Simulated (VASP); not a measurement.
Output of a VASP run:

File OSZICAR:
```
       N       E                     dE             d eps       ncg     rms          rms(c)
DAV:   1     0.693627278850E+02    0.69363E+02   -0.76078E+03  2658   0.913E+02
DAV:   2    -0.180481078437E+02   -0.87411E+02   -0.85635E+02  3046   0.268E+02
DAV:   3    -0.199046735502E+02   -0.18566E+01   -0.18276E+01  3112   0.359E+01
DAV:   4    -0.199189036692E+02   -0.14230E-01   -0.14228E-01  2771   0.310E+00
DAV:   5    -0.199190584622E+02   -0.15479E-03   -0.15479E-03  3131   0.286E-01    0.169E+01
DAV:   6    -0.188235277215E+02    0.10955E+01   -0.62606E+00  2821   0.211E+01    0.369E+00
DAV:   7    -0.187403999111E+02    0.83128E-01   -0.46781E-01  2611   0.562E+00    0.294E+00
DAV:   8    -0.187221252135E+02    0.18275E-01   -0.55215E-02  2851   0.192E+00    0.310E-01
DAV:   9    -0.187218053517E+02    0.31986E-03   -0.11173E-03  2856   0.381E-01    0.193E-01
DAV:  10    -0.187217548710E+02    0.50481E-04   -0.34943E-04  2786   0.204E-01    0.376E-02
DAV:  11    -0.187217490366E+02    0.58344E-05   -0.60732E-05  2681   0.779E-02    0.185E-02
DAV:  12    -0.187217473332E+02    0.17033E-05   -0.64333E-06  2671   0.211E-02    0.305E-03
DAV:  13    -0.187217472579E+02    0.75390E-07   -0.26398E-07  1278   0.387E-03
   1 F= -.18721747E+02 E0= -.18721666E+02  d E =-.244337E-03
```

File OUTCAR:
```
------------------------ aborting loop because EDIFF is reached ----------------------------------------
  FORCE on cell =-STRESS in cart. coord.  units (eV):
  Direction    XX          YY          ZZ          XY          YZ          ZX
  --------------------------------------------------------------------------------------
  Total       -4.5152481     -4.5152492     -5.4771382      0.0000008      0.0000000      0.0000000
  in kB     -223.9542707   -223.9543260   -271.6635873      0.0000385      0.0000000      0.0000000
  external PRESSURE =    -239.8573947 kB  Pullay stress =       0.0000000 kB
  volume of cell :       32.30
      direct lattice vectors                 reciprocal lattice vectors
     3.359453000  0.000000000  0.000000000     0.297667507  0.171858445  0.000000000
    -1.679727000  2.909372000  0.000000000     0.000000000  0.343716788  0.000000000
     0.000000000  0.000000000  3.304951000     0.000000000  0.000000000  0.302576347
  FREE ENERGIE OF THE ION-ELECTRON SYSTEM (eV)
  ---------------------------------------------------
  free  energy   TOTEN  =       -18.7217472579 eV

  energy  without entropy=      -18.7215029205  energy(sigma->0) =      -18.72166581
```
(Selected blocks of OUTCAR.)

File POSCAR:
```
MoP
1
    3.3594530000     0.0000000000     0.0000000000
   -1.6797270000     2.9093720000     0.0000000000
    0.0000000000     0.0000000000     3.3049510000
Mo P
1 1
Direct
  0.0000000000   0.0000000000   0.0000000000
  0.3333330000   0.6666670000   0.5000000000
```

### Question
Write an INCAR and KPOINTS that could have produced this output.

### Answer
Several could match; the one computed here: the input of the run itself, PBEsol GGA, plane waves, VASP's PBE PAW potentials (set 64).

### INCAR
```
SYSTEM = MoP
PREC = Accurate
ENCUT = 300
EDIFF = 1E-6
NELM = 100
ALGO = Normal
LREAL = .FALSE.
LASPH = .TRUE.
ISMEAR = 1
SIGMA = 0.1
GGA = PS
LMAXMIX = 4
LWAVE = .FALSE.
LCHARG = .FALSE.
ISIF = 2
```

**KPOINTS**
```
Automatic mesh
0
Gamma
11 11 10
0 0 0
```

POTCAR, in this order: Mo_sv P (PBE.64 set). Program: vasp_std.

At this cut-off the stress carries a Pulay error, which pulls relaxed volumes low.

The structure comes from a computed database's MoP entry; how it stands against other phases isn't given here. The cell was not relaxed at this level, and its volume differs by +4.6 % from the start's. The electron count is odd and the run is not spin-polarised, which forces a metal.
